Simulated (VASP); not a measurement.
```
Fe3N
1.0
    0.00000     2.94667     2.94667
    2.94667     0.00000     2.94667
    2.94667     2.94667     0.00000
N Fe
1 3
Direct
  0.00000   0.00000   0.00000
  0.50000   0.50000   0.50000
  0.25000   0.25000   0.25000
  0.75000   0.75000   0.75000
```
Starting moments (μB, in the order of the record's atoms N Fe Fe Fe): 0.0 4.0 4.0 4.0.

The base run (VASP): PBE GGA, plane waves, VASP's PBE PAW potentials (set 64). Numerical set-up: 520 eV cut-off, 6×6×6 Γ-centred mesh, Gaussian smearing of 0.050 eV, potentials N Fe.

One setting is varied; ΔE counts from the base run. The base run took about 30 core-seconds. The timings are rough (shared machines, no repeats); factors under 2 mean little.

Pressures at a finite cut-off, here 520 eV, hold a Pulay part, which wasn't tested here.

| setting | cost over the base run | electronic steps | bands | ΔE (meV/atom) | pressure (GPa) |
|---|---|---|---|---|---|
| ISPIN = 1, the spin start removed | within a factor of 2 | 18 | 18 | 502.4 | -38.87 |
| NUPDOWN = 12 | within a factor of 2 | 16 | 24 | 506.1 | -2.24 |
| NUPDOWN = 10 | within a factor of 2 | 16 | 24 | 18.2 | -15.03 |
| base run | reference | 18 | 24 | 0.0 | -17.49 |
| MAGMOM = 0.0 4.0 -4.0 4.0 | within a factor of 2 | 20 | 20 | 104.2 | -20.56 |
| MAGMOM = 0 0 0 0 | within a factor of 2 | 22 | 18 | 502.4 | -38.86 |
| NUPDOWN = 0 | within a factor of 2 | 23 | 24 | 502.4 | -38.85 |
| MAGMOM = 0.0 6.0 6.0 6.0 | within a factor of 2 | 19 | 27 | 0.0 | -17.59 |
| NUPDOWN = 1 | within a factor of 2 | 26 | 24 | 475.9 | -37.75 |
| NUPDOWN = 2 | within a factor of 2 | 26 | 24 | 341.7 | -32.67 |
| MAGMOM = 0.0 0.8 0.8 0.8 | ___ | ___ | ___ | ___ | ___ |

Q: Fill in the missing entries.

A: 
- MAGMOM = 0.0 0.8 0.8 0.8, cost over the base run: about 3 times
- MAGMOM = 0.0 0.8 0.8 0.8, electronic steps: 55
- MAGMOM = 0.0 0.8 0.8 0.8, bands: 19
- MAGMOM = 0.0 0.8 0.8 0.8, ΔE (meV/atom): 4.7
- MAGMOM = 0.0 0.8 0.8 0.8, pressure (GPa): -13.51

The small starting moments also lowered the default number of bands, to 19 against 24 in the base run. That leaves the majority spin of this strong ferromagnet few or no empty bands, so this row's ΔE and pressure shouldn't be read as those of a second magnetic state. Set the number of bands by hand (NBANDS) to compare starting moments alone.

Left out are runs that failed, have no time on record or changed the cell.

The structure was generated: Fe3N was put into the D03 type (Fm-3m), which need not be its known phase. The cell was not relaxed at this level.
